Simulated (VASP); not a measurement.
Input:

```
CELL_PARAMETERS angstrom
     -2.76858     2.86892     4.87907
      2.76858    -2.86892     4.87907
      2.76858     2.86892    -4.87907
ATOMIC_POSITIONS crystal
  Si 0.00000 0.75000 0.75000
  Si 0.00000 0.25000 0.25000
  S  0.68031 0.88298 0.79733
  S  0.08565 0.38298 0.70267
  S  0.91435 0.61702 0.29733
  S  0.31969 0.11702 0.20267
```

Calculation: PBEsol GGA, VASP's PBE PAW potentials (set 64) (plane waves; VASP). Numerical set-up: 400 eV cut-off, 7×7×7 Γ-centred mesh, Gaussian smearing of 0.010 eV, potentials Si S.

Without a dispersion term in the relaxation, distances and binding between the weakly bound layers, chains or molecules are unreliable, and so is what depends on them.

**Question.** Predict the energy per atom (σ→0).

**Answer.** 
```yaml
energy per atom (σ→0): -5503 meV/atom
```

The compound is SiS2 in the sg72 structure. It was relaxed first.
